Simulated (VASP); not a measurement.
Method: r2SCAN meta-GGA, VASP's PBE PAW potentials (set 64) (plane waves; VASP 6.6.1). Each cell was relaxed at this level, without spin-orbit coupling.

Which of these comes out without a gap?
A. CaSe, Fm-3m (225)
B. In, I4/mmm (139)
C. BN, F-43m (216)
D. YN, Fm-3m (225)

B, In, I4/mmm (139). The others have gaps of 4.98 eV (BN, F-43m (216)), 2.53 eV (CaSe, Fm-3m (225)), 0.60 eV (YN, Fm-3m (225)).
